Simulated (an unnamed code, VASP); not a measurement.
YbTl2BrO4: VASP beside the unnamed code

Contents of POSCAR:

```
YbTl2BrO4
1.0
    3.8307020000      0.0000000000      0.0000000000
    0.0000000000      3.8307020000      0.0000000000
    0.0000000000      0.0000000000      9.0868330000
Br Tl O Yb
1 2 4 1
Direct
    0.0000000000      0.0000000000      0.5000000000
    0.5000000000      0.5000000000      0.7293000000
    0.5000000000      0.5000000000      0.2707000000
    0.5000000000      0.0000000000      0.8510000000
    0.0000000000      0.5000000000      0.8510000000
    0.5000000000      0.0000000000      0.1490000000
    0.0000000000      0.5000000000      0.1490000000
    0.0000000000      0.0000000000      0.0000000000
```

The input INCAR.step1:

```
SYSTEM = YbTl2BrO4
PREC = Accurate
ENCUT = 520
ISMEAR = -1
SIGMA = 0.1
LREAL = .False.
LASPH = .True.
NELM = 60
NBANDS = 50
GGA = PE
ALGO = Normal
EDIFF = 1E-4
LWAVE = .True.
LCHARG = .False.
```

Contents of INCAR.step2:

```
SYSTEM = YbTl2BrO4
PREC = Accurate
ENCUT = 520
EDIFF = 1E-6
ISMEAR = -1
SIGMA = 0.1
LREAL = .False.
LASPH = .True.
NELM = 60
ALGO = Normal
ISIF = 2
LWAVE = .False.
LCHARG = .False.
METAGGA = R2SCAN
LMIXTAU = .True.
NBANDS = 50
ISTART = 1
```

The input KPOINTS:

```
Automatic mesh
0
Gamma
  5 5 2
  0 0 0
```

Input for the unnamed code:

```yaml
crystal:
  lattice:
    - [3.830702, 0.0, 0.0]
    - [0.0, 3.830702, 0.0]
    - [0.0, 0.0, 9.086833]
  atoms:
    - { symbol: Br, position: [0.0, 0.0, 0.5] }
    - { symbol: Tl, position: [0.5, 0.5, 0.7293] }
    - { symbol: Tl, position: [0.5, 0.5, 0.2707] }
    - { symbol: O, position: [0.5, 0.0, 0.851] }
    - { symbol: O, position: [0.0, 0.5, 0.851] }
    - { symbol: O, position: [0.5, 0.0, 0.149] }
    - { symbol: O, position: [0.0, 0.5, 0.149] }
    - { symbol: Yb, position: [0.0, 0.0, 0.0] }
  symmetry: { tolerance: 0.0003 }
kpoints:
  mp_grid: { grid: [5, 5, 2], shift: [0, 0, 0] }
magnetization:
  spin_polarized: false
scf:
  occupations: { method: fermi_dirac }
hamiltonian:
  pseudopotentials: { kind: paw }
  xc: r2scan
basis:
  ecutwfc: 500
  xc_grid: 2
output:
  forces: true
  stress: true
  eigenvalues: true
```

The cell was built by a generator and needn't be a form met in nature.

Alike in both runs: task single point; functional r2SCAN; k mesh 5 × 5 × 2; no spin polarisation.

|  | VASP | unnamed code |
| --- | --- | --- |
| version | VASP 6.6.1 | unnamed code |
| potentials or method | VASP PAW PBE potentials, release 64 (Br, Tl_d, O, Yb) | PAW plane waves |
| plane-wave cutoff (eV) | 520 | 500 |
| occupations | fermi-dirac, width 0.1 eV | fermi-dirac |
| valence electrons in the cell | 81 | 81 |

|  | VASP | unnamed code | unnamed code less VASP |
| --- | --- | --- | --- |
| gap on the k mesh at the Fermi level (eV) | none | none | - |
| pressure (GPa) | 0.4 | 0.4 | 0.00 |
| largest component of the traceless stress (GPa) | 5.02 | 4.87 | -0.154 |
| rms of the force components (eV/Å) | 0.154 | 0.185 | +0.0312 |

Atom by atom the forces differ by 0.031 eV/Å (rms over components). A gap of «none» marks a metal or a gap that the smearing closes.

Caveats: the PAW data sets were made with another functional, which shifts forces and pressure a little (VASP); an odd number of electrons without spin polarisation forces a metal; a magnetic or distorted state may lie lower; without U or exact exchange the f levels are misplaced, which can close gaps and shift moments and volumes. With open d or f shells a metallic result of r2SCAN can be an artefact of self-interaction; +U or a hybrid may open a gap. Spin-orbit coupling is left out, which matters for the levels of Tl, Yb.
